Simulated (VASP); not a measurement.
# TlBi2: structure and properties in VASP, part 3 of 5

What structure does TlBi2 take at this level, and what are its properties? The start is a computed cell from the Materials Project.

VASP 6.6.1; rev-vdW-DF2; plane waves and PAW (Tl_d, Bi_d).

Still holding for the runs below: This run has no spin polarisation. Its electron count is odd, so without a moment it is a metal by construction.

So far. Step 4 (Single point with fields (rev-vdW-DF2)): In this run the pressure is -0.02 GPa, small enough to go on. Step 5 (Band structure (rev-vdW-DF2)): There is no gap at this level.

### 6. Density of states (rev-vdW-DF2)

A density of states needs more k-points than a total energy; ISMEAR = -5 takes tetrahedra, and LORBIT projects the states on the PAW spheres. The mesh is finer than in the run before.

File INCAR:

```
SYSTEM = TlBi2
PREC = Accurate
ENCUT = 400
EDIFF = 1E-06
NELM = 100
ISMEAR = -5
SIGMA = 0.2
LREAL = .FALSE.
ALGO = Normal
GGA = MK
AGGAC = 0
LUSE_VDW = .TRUE.
PARAM1 = 0.1234
PARAM2 = 0.711357
ZAB_VDW = -1.8867
LASPH = .TRUE.
NBANDS = 34
LORBIT = 11
LWAVE = .FALSE.
LCHARG = .FALSE.
KPAR = 2
NEDOS = 2001
```

File POSCAR:

```
TlBi2
1.0
    5.7330791134      0.0000000000      0.0000000000
   -2.8665395567      4.9649921541      0.0000000000
    0.0000000000      0.0000000000      3.3283392157
Tl Bi
1 2
Direct
    0.0000000000      0.0000000000      0.0000000000
    0.6666666700      0.3333333300      0.5000000000
    0.3333333300      0.6666666700      0.5000000000
```

File KPOINTS:

```
Automatic mesh
0
Gamma
7 7 10
0 0 0
```

Potentials, in the order of the species: Tl_d and Bi_d (PBE family, release 64).

The run is started by

```bash
$ mpirun -np 2 vasp_std
```

What it wrote:

```text
[... set-up lines as in an earlier step ...]
 entering main loop
       N       E                     dE             d eps       ncg     rms          rms(c)
DAV:   1     0.403831367382E+03    0.40383E+03   -0.18823E+04  3296   0.122E+03
DAV:   2     0.346543399983E+02   -0.36918E+03   -0.35744E+03  3338   0.370E+02
DAV:   3    -0.212913608878E+00   -0.34867E+02   -0.34461E+02  3912   0.125E+02
DAV:   4    -0.144583233720E+01   -0.12329E+01   -0.12324E+01  3998   0.245E+01
DAV:   5    -0.150153575871E+01   -0.55703E-01   -0.55794E-01  4758   0.483E+00    0.207E+00
DAV:   6    -0.147374087352E+01    0.27795E-01   -0.53370E-02  3912   0.176E+00    0.146E+00
DAV:   7    -0.147088695925E+01    0.28539E-02   -0.26817E-02  3904   0.116E+00    0.568E-01
DAV:   8    -0.147011979824E+01    0.76716E-03   -0.13062E-02  3776   0.481E-01    0.858E-02
DAV:   9    -0.147013060479E+01   -0.10807E-04   -0.78808E-04  4112   0.175E-01    0.530E-02
DAV:  10    -0.147033574241E+01   -0.20514E-03   -0.32306E-04  3914   0.119E-01    0.142E-02
DAV:  11    -0.147034984182E+01   -0.14099E-04   -0.59585E-05  3774   0.392E-02    0.125E-02
DAV:  12    -0.147041059592E+01   -0.60754E-04   -0.19866E-04  3408   0.213E-02    0.619E-02
DAV:  13    -0.147034757950E+01    0.63016E-04   -0.47422E-04  3100   0.185E-02    0.600E-03
DAV:  14    -0.147033615397E+01    0.11426E-04   -0.20195E-06  3134   0.970E-03    0.591E-03
DAV:  15    -0.147033397518E+01    0.21788E-05   -0.24258E-07  1860   0.362E-03    0.606E-03
DAV:  16    -0.147033956828E+01   -0.55931E-05   -0.11516E-07  1814   0.289E-03    0.549E-03
DAV:  17    -0.147034772822E+01   -0.81599E-05   -0.18183E-07  1822   0.235E-03    0.436E-03
DAV:  18    -0.147035668581E+01   -0.89576E-05   -0.23329E-07  1852   0.254E-03    0.325E-03
DAV:  19    -0.147036270358E+01   -0.60178E-05   -0.15251E-07  1806   0.189E-03    0.249E-03
DAV:  20    -0.147036259838E+01    0.10520E-06   -0.29687E-08  1784   0.120E-03
   1 F= -.14703626E+01 E0= -.14703626E+01  d E =0.000000E+00
 -----------------------------------------------------------------------------
|                                                                             |
|           W    W    AA    RRRRR   N    N  II  N    N   GGGG   !!!           |
|           W    W   A  A   R    R  NN   N  II  NN   N  G    G  !!!           |
|           W    W  A    A  R    R  N N  N  II  N N  N  G       !!!           |
|           W WW W  AAAAAA  RRRRR   N  N N  II  N  N N  G  GGG   !            |
|           WW  WW  A    A  R   R   N   NN  II  N   NN  G    G                |
|           W    W  A    A  R    R  N    N  II  N    N   GGGG   !!!           |
|                                                                             |
|     Tetrahedron method does not include variations of the Fermi             |
|     occupations, so forces and stress will be inaccurate. We suggest        |
|     using a different smearing scheme ISMEAR = 1 or 2 for metals in         |
|     relaxations.                                                            |
|                                                                             |
 -----------------------------------------------------------------------------
```

Wall time 80 s (2 MPI ranks of Intel Xeon 6975P-C (Granite Rapids), shared host); peak memory 0.93 GiB; 2.6 min of CPU time.

Parts of OUTCAR (step 6):

```text
   k-points           NKPTS =     48   k-points in BZ     NKDIM =     48   number of bands    NBANDS=     34

   NELECT =      43.0000    total number of electrons

 E-fermi :   6.9377

 k-point     1 :       0.0000    0.0000    0.0000
  band No.  band energies     occupation
    ...
     18       0.7032      2.00000
     19       3.7769      2.00000
     20       3.7769      2.00000
     21       5.0061      2.00000
     22       5.0061      2.00000
     23       9.5561      0.00000
     24      12.5893      0.00000
     25      13.2250      0.00000
     26      13.2250      0.00000
     27      14.0127      0.00000
    ...

Total vdW correction in eV:      6.9151985

  Total       -0.3634514     -0.3634514      1.0527137      0.0000000      0.0000000      0.0000000
  in kB       -6.1464279     -6.1464279     17.8027372      0.0000000      0.0000000      0.0000000
  external PRESSURE =       1.8366271 kB  Pullay stress =       0.0000000 kB

 POSITION                                       TOTAL-FORCE (eV/Angst)
 -----------------------------------------------------------------------------------
      0.00000      0.00000      0.00000         0.000000     -0.000000     -0.000000
      2.86654      1.65500      1.66417         0.000000     -0.000000      0.000000
     -0.00000      3.30999      1.66417        -0.000000      0.000000     -0.000000
 -----------------------------------------------------------------------------------
    total drift:                                0.000000     -0.000000      0.000000

  FREE ENERGIE OF THE ION-ELECTRON SYSTEM (eV)
  ---------------------------------------------------
  free  energy   TOTEN  =        -1.4703625984 eV

  energy  without entropy=       -1.4703625984  energy(sigma->0) =       -1.47036260

Total vdW correction in eV:      6.9150974

[... 6 parts as in an earlier step ...]

[... 10 further parts left out ...]
```

With tetrahedra the forces and stress of a metal are not exact derivatives of the energy.

Numbers from this step:

```
SCF cycles             : 20
irreducible k-points   : 48
free energy (TOTEN)    : -1.470 eV
Fermi energy           : 6.938 eV
pressure               : 0.1837 GPa
DOS at the Fermi level : 1.506 states/eV/cell
```

The density of states has structure finer than the step of the table below, so its rows give means over 0.5 eV, whole bins alone (the curve runs from -12.0 to 7.74 eV). Peaks (eV: height): total -11.64: 21.7, -11.48: 73.4; Tl d -11.64: 19.7, -11.48: 69.8.

States under -12.0 eV and over 7.7 eV are left out; flat bands give spikes narrower than the energy grid, so sums over such rows miss the true count of states. Density of states against energy, zero at the Fermi level; means over each step; values in states/eV/cell:

```
energy (eV)    total     Tl d
      -11.5     18.3     16.8
      -11.0     2.08    0.920
      -10.5     1.84    0.251
      -10.0     1.15   0.0604
       -9.5    0.872   0.0165
       -9.0    0.365  0.00227
       -8.5   0.0656   7.3e-5
       -8.0  0.00324        0
       -7.5    0.505  0.00538
       -7.0    0.824  0.00694
       -6.5    0.804  0.00482
       -6.0    0.900  0.00514
       -5.5    0.820  0.00802
       -5.0    0.150  0.00175
       -4.5   0.0200        0
       -4.0    0.514  0.00202
       -3.5     1.73  0.00974
       -3.0     2.11   0.0144
       -2.5     2.37   0.0161
       -2.0     1.93   0.0124
       -1.5     1.55   0.0119
       -1.0     1.58   0.0133
       -0.5     1.48   0.0120
        0.0     1.54   0.0136
        0.5     1.77   0.0173
        1.0     1.71   0.0170
        1.5     1.65   0.0150
        2.0     2.29   0.0203
        2.5     1.77   0.0170
        3.0     2.46   0.0212
        3.5     2.74   0.0219
        4.0     2.38   0.0194
        4.5     1.90   0.0157
        5.0    0.914   0.0122
        5.5    0.835   0.0137
        6.0     1.39   0.0264
        6.5     1.21   0.0279
        7.0     1.16   0.0320
```

The finer mesh and the other smearing move the Fermi level by +0.15 eV from the 5×5×7 run, one measure of the sampling error in the zero of the bands above.

### 7. Vibrations at Γ (rev-vdW-DF2)

Zone-centre modes test whether the atoms sit at a minimum within this cell. IBRION = 6 takes the force constants from differences of forces between displaced cells, so the forces must be tight.

File INCAR:

```
SYSTEM = TlBi2
PREC = Accurate
ENCUT = 400
EDIFF = 1E-08
NELM = 100
ISMEAR = 1
SIGMA = 0.2
LREAL = .FALSE.
ALGO = Normal
GGA = MK
AGGAC = 0
LUSE_VDW = .TRUE.
PARAM1 = 0.1234
PARAM2 = 0.711357
ZAB_VDW = -1.8867
LASPH = .TRUE.
NBANDS = 27
LORBIT = 11
LWAVE = .FALSE.
LCHARG = .FALSE.
KPAR = 2
IBRION = 6
NFREE = 2
POTIM = 0.015
ISIF = 2
NSW = 1
```

POSCAR is that of step 6.

File KPOINTS:

```
Automatic mesh
0
Gamma
8 8 12
0 0 0
```

The run is started by

```bash
$ mpirun -np 2 vasp_std
```

What it wrote:

```text
[... set-up lines as in an earlier step ...]
 entering main loop
       N       E                     dE             d eps       ncg     rms          rms(c)
DAV:   1     0.392432991983E+03    0.39243E+03   -0.19676E+04  3791   0.151E+03
DAV:   2     0.309859278086E+02   -0.36145E+03   -0.35537E+03  3827   0.429E+02
DAV:   3    -0.370780143154E+00   -0.31357E+02   -0.30887E+02  4491   0.145E+02
DAV:   4    -0.142588696038E+01   -0.10551E+01   -0.10508E+01  4288   0.274E+01
DAV:   5    -0.147153601946E+01   -0.45649E-01   -0.45645E-01  5049   0.534E+00    0.210E+00
DAV:   6    -0.144780726638E+01    0.23729E-01   -0.63188E-02  4233   0.214E+00    0.146E+00
DAV:   7    -0.144410873216E+01    0.36985E-02   -0.26923E-02  4046   0.143E+00    0.484E-01
DAV:   8    -0.144395251341E+01    0.15622E-03   -0.32206E-03  4033   0.406E-01    0.414E-02
DAV:   9    -0.144396653789E+01   -0.14024E-04   -0.18815E-04  4838   0.884E-02    0.175E-02
DAV:  10    -0.144397242365E+01   -0.58858E-05   -0.25633E-05  4180   0.499E-02    0.290E-03
DAV:  11    -0.144397213150E+01    0.29215E-06   -0.19862E-06  4819   0.125E-02    0.287E-03
DAV:  12    -0.144397195731E+01    0.17419E-06   -0.40082E-07  3935   0.529E-03    0.747E-04
DAV:  13    -0.144397198224E+01   -0.24930E-07   -0.33562E-08  3325   0.128E-03    0.143E-04
DAV:  14    -0.144397197545E+01    0.67948E-08   -0.22649E-09  1959   0.351E-04
   1 F= -.14439720E+01 E0= -.14425785E+01  d E =-.418042E-02
 Found     4 degrees of freedom:
 Finite differences POTIM= 0.01500 DOF=   4
 bond charge predicted
       N       E                     dE             d eps       ncg     rms          rms(c)
DAV:   1    -0.144225597122E+01    0.17160E-02   -0.16751E+00  7941   0.414E+00    0.705E-02
DAV:   2    -0.144375260941E+01   -0.14966E-02   -0.14945E-02  8276   0.675E-01    0.125E-02
DAV:   3    -0.144380782939E+01   -0.55220E-04   -0.54889E-04 10601   0.121E-01    0.159E-02
DAV:   4    -0.144380967796E+01   -0.18486E-05   -0.21746E-05  8446   0.212E-02    0.109E-02
DAV:   5    -0.144380993483E+01   -0.25687E-06   -0.24265E-06  8162   0.897E-03    0.312E-03
DAV:   6    -0.144380994583E+01   -0.11005E-07   -0.13874E-07  7681   0.253E-03    0.170E-03
DAV:   7    -0.144380994298E+01    0.28522E-08   -0.26236E-08  6771   0.941E-04
   2 F= -.14438099E+01 E0= -.14424118E+01  d E =-.419441E-02
[...]
3 F= -.14438099E+01 E0= -.14424118E+01  d E =-.419442E-02
[...]
4 F= -.14439228E+01 E0= -.14425292E+01  d E =-.418082E-02
[...]
5 F= -.14439228E+01 E0= -.14425292E+01  d E =-.418082E-02
[...]
6 F= -.14437256E+01 E0= -.14423052E+01  d E =-.426143E-02
[...]
7 F= -.14437256E+01 E0= -.14423052E+01  d E =-.426144E-02
[...]
8 F= -.14439266E+01 E0= -.14425329E+01  d E =-.418100E-02
 Finite differences progress:
  Degree of freedom:   4/  4
  Displacement:        1/  2
  Total:               7/  8
 bond charge predicted
       N       E                     dE             d eps       ncg     rms          rms(c)
DAV:   1    -0.143009463655E+01    0.13832E-01   -0.54321E+00  5966   0.110E+01    0.158E-01
DAV:   2    -0.144391301114E+01   -0.13818E-01   -0.14217E-01  6735   0.282E+00    0.767E-02
DAV:   3    -0.144395294487E+01   -0.39934E-04   -0.14658E-03  7509   0.489E-01    0.507E-02
DAV:   4    -0.144392890300E+01    0.24042E-04   -0.13389E-04  7035   0.147E-01    0.307E-02
DAV:   5    -0.144392582629E+01    0.30767E-05   -0.38024E-05  7251   0.675E-02    0.144E-02
DAV:   6    -0.144392623332E+01   -0.40703E-06   -0.87330E-06  6645   0.696E-02    0.233E-03
DAV:   7    -0.144392668886E+01   -0.45554E-06   -0.26850E-06  5739   0.127E-02    0.119E-03
DAV:   8    -0.144392659815E+01    0.90711E-07   -0.16392E-07  6010   0.655E-03    0.381E-04
DAV:   9    -0.144392658011E+01    0.18043E-07   -0.30230E-08  3667   0.214E-03    0.102E-04
DAV:  10    -0.144392658784E+01   -0.77316E-08   -0.61302E-09  2634   0.801E-04
   9 F= -.14439266E+01 E0= -.14425329E+01  d E =-.418099E-02
 Finite differences progress:
  Degree of freedom:   4/  4
  Displacement:        2/  2
  Total:               8/  8
```

Run time: 8.8 min. Hardware: 2 MPI ranks; peak memory 1.7 GiB.

OUTCAR, selected parts (step 7):

```text
   k-points           NKPTS =     70   k-points in BZ     NKDIM =     70   number of bands    NBANDS=     27

   NELECT =      43.0000    total number of electrons

 E-fermi :   6.9513

 k-point     1 :       0.0000    0.0000    0.0000
  band No.  band energies     occupation
    ...
     18       0.7416      2.00000
     19       3.7682      2.00000
     20       3.7682      2.00000
     21       5.0165      2.00000
     22       5.0165      2.00000
     23       9.5329     -0.00000
     24      12.5449      0.00000
     25      13.2284      0.00000
     26      13.2285      0.00000
     27      13.9936      0.00000

Total vdW correction in eV:      6.9145022

  Total       -0.0562598     -0.0562598      0.2306751      0.0000000     -0.0000000      0.0000000
  in kB       -0.9514251     -0.9514251      3.9010120      0.0000000     -0.0000000      0.0000000
  external PRESSURE =       0.6660539 kB  Pullay stress =       0.0000000 kB

 POSITION                                       TOTAL-FORCE (eV/Angst)
 -----------------------------------------------------------------------------------
      0.00000      0.00000      0.00000        -0.000000      0.000000     -0.003287
      2.86654      1.65500      1.64917         0.000000      0.000000      0.006270
     -0.00000      3.30999      1.66417         0.000000     -0.000000     -0.002983
 -----------------------------------------------------------------------------------
    total drift:                               -0.000000     -0.000000     -0.000397

  FREE ENERGIE OF THE ION-ELECTRON SYSTEM (eV)
  ---------------------------------------------------
  free  energy   TOTEN  =        -1.4439265878 eV

  energy  without entropy=       -1.4397456014  energy(sigma->0) =       -1.44253293

Total vdW correction in eV:      6.9145030

 Eigenvectors and eigenvalues of the dynamical matrix
 ----------------------------------------------------

   1 f  =    2.070694 THz    13.010554 2PiTHz   69.070918 cm-1     8.563699 meV
             X         Y         Z           dx          dy          dz
      0.000000  0.000000  0.000000     0.000000    0.000000   -0.000000
      2.866540  1.654997  1.664170    -0.707107   -0.000004    0.000000
     -0.000000  3.309995  1.664170     0.707107    0.000004   -0.000000

   2 f  =    2.070694 THz    13.010554 2PiTHz   69.070918 cm-1     8.563699 meV
             X         Y         Z           dx          dy          dz
      0.000000  0.000000  0.000000     0.000000    0.000000   -0.000000
      2.866540  1.654997  1.664170    -0.000004    0.707107   -0.000000
     -0.000000  3.309995  1.664170     0.000004   -0.707107    0.000000

   3 f  =    1.610460 THz    10.118820 2PiTHz   53.719169 cm-1     6.660325 meV
             X         Y         Z           dx          dy          dz
      0.000000  0.000000  0.000000     0.818897   -0.000004   -0.000000
      2.866540  1.654997  1.664170    -0.405837    0.000002    0.000000
     -0.000000  3.309995  1.664170    -0.405837    0.000002    0.000000

   4 f  =    1.610460 THz    10.118820 2PiTHz   53.719169 cm-1     6.660325 meV
             X         Y         Z           dx          dy          dz
      0.000000  0.000000  0.000000    -0.000004   -0.818897   -0.000000
      2.866540  1.654997  1.664170     0.000002    0.405837    0.000000
     -0.000000  3.309995  1.664170     0.000002    0.405837   -0.000000

   5 f  =    0.887563 THz     5.576721 2PiTHz   29.605906 cm-1     3.670663 meV
             X         Y         Z           dx          dy          dz
      0.000000  0.000000  0.000000     0.000000    0.000000   -0.822218
      2.866540  1.654997  1.664170     0.000000    0.000000    0.402466
     -0.000000  3.309995  1.664170     0.000000    0.000000    0.402466

   6 f  =    0.848955 THz     5.334139 2PiTHz   28.318075 cm-1     3.510992 meV
             X         Y         Z           dx          dy          dz
      0.000000  0.000000  0.000000     0.000000    0.000000   -0.000000
      2.866540  1.654997  1.664170     0.000000    0.000000    0.707107
     -0.000000  3.309995  1.664170     0.000000   -0.000000   -0.707107

   7 f/i=    0.001717 THz     0.010790 2PiTHz    0.057283 cm-1     0.007102 meV
             X         Y         Z           dx          dy          dz
      0.000000  0.000000  0.000000     0.103833   -0.564470    0.000000
      2.866540  1.654997  1.664170     0.104757   -0.569493    0.000000
     -0.000000  3.309995  1.664170     0.104757   -0.569493    0.000000

   8 f/i=    0.001717 THz     0.010790 2PiTHz    0.057283 cm-1     0.007102 meV
             X         Y         Z           dx          dy          dz
      0.000000  0.000000  0.000000    -0.564470   -0.103833    0.000000
      2.866540  1.654997  1.664170    -0.569493   -0.104757    0.000000
     -0.000000  3.309995  1.664170    -0.569493   -0.104757    0.000000

   9 f/i=    0.004211 THz     0.026457 2PiTHz    0.140458 cm-1     0.017415 meV
             X         Y         Z           dx          dy          dz
      0.000000  0.000000  0.000000     0.000000   -0.000000   -0.569173
      2.866540  1.654997  1.664170     0.000000   -0.000000   -0.581396
     -0.000000  3.309995  1.664170     0.000000   -0.000000   -0.581396

 ELASTIC MODULI CONTR FROM IONIC RELAXATION (kBar)
 Direction    XX          YY          ZZ          XY          YZ          ZX
 --------------------------------------------------------------------------------
 XX         -54.4115     54.4115      0.0000     -0.0000      0.0000      0.0000
 YY          54.4115    -54.4115      0.0000      0.0000      0.0000      0.0000
 ZZ           0.0000      0.0000      0.0000      0.0000      0.0000      0.0000
 XY          -0.0000      0.0000      0.0000    -54.4115      0.0000      0.0000
 YZ           0.0000      0.0000      0.0000      0.0000      0.0000      0.0000
 ZX           0.0000      0.0000      0.0000      0.0000      0.0000      0.0000
 --------------------------------------------------------------------------------

[... 6 parts as in an earlier step ...]

[... 10 further parts left out ...]
```

CONTCAR:

```
TlBi2
   1.00000000000000
     5.7330791133999996    0.0000000000000000    0.0000000000000000
    -2.8665395566999998    4.9649921540999999    0.0000000000000000
     0.0000000000000000    0.0000000000000000    3.3283392156999998
  Tl              Bi
     1     2
Direct
     0.0000000000000000    0.0000000000000000    0.0000000000000000
     0.6666666699999979    0.3333333300000021    0.4954932478248479
     0.3333333300000021    0.6666666699999979    0.5000000000000000
```

The last energy, forces, stress and levels in OUTCAR belong to the last displaced cell, not to the cell of POSCAR.

This step gave:

- bands: 27
- irreducible k-points: 70
- pressure of the cell: 0.06707 GPa
- largest force of the cell: 0 eV/Å

Modes at Γ, with each element's share of the kinetic energy:

```
mode  frequency (cm⁻¹)  symmetry  Tl %  Bi %
   1              -0.1  acoustic    32    68
   2              -0.1  acoustic    33    67
   3              -0.1  acoustic    33    67
   4              28.3        Bg     0   100
   5              29.6       A2u    68    32
   6              53.7       E1u    67    33
   7              53.7       E1u    67    33
   8              69.1       E2g     0   100
   9              69.1       E2g     0   100
```

Displacements in mode 4 (28.3 cm⁻¹), the largest set to 1:
```
Tl1  0.00  0.00  0.00
Bi2  0.00  0.00  1.00
Bi3  0.00  0.00 -1.00
```

Displacements in mode 6 (53.7 cm⁻¹), the largest set to 1:
```
Tl1  0.00 -1.00  0.00
Bi2  0.00  0.49  0.00
Bi3  0.00  0.49  0.00
```

The three acoustic modes lie within 0.1 cm⁻¹ of zero, and all others are real. By the characters of their eigenvectors the optical modes sort into (cm⁻¹) Raman active: E2g 69; infrared active: A2u 30, E1u 54; silent: Bg 28. B labels carry no number here, since it depends on the setting of the axes. With a centre of inversion no mode is active in both.

(Continued in part 4 of 5.)

[Lines on the potential files, build, host, timing and source positions are cut from VASP's logs without a mark.]

[Logs are printed without paths, hosts, clocks, repeated set-up lines and the standing remarks that a program may print on its own settings, such as how far it seeks lower states.]

[Hosts, paths, dates, database ids (printed as entryN), source tags and the programs' standing remarks are cut or masked in the printed files.]

[A measured line is paired with the nearest computed mode of its activity, which favours agreement.]

[In band tables of VASP the shares of atoms and orbitals are scaled to a sum of 1 inside the atoms' spheres.]
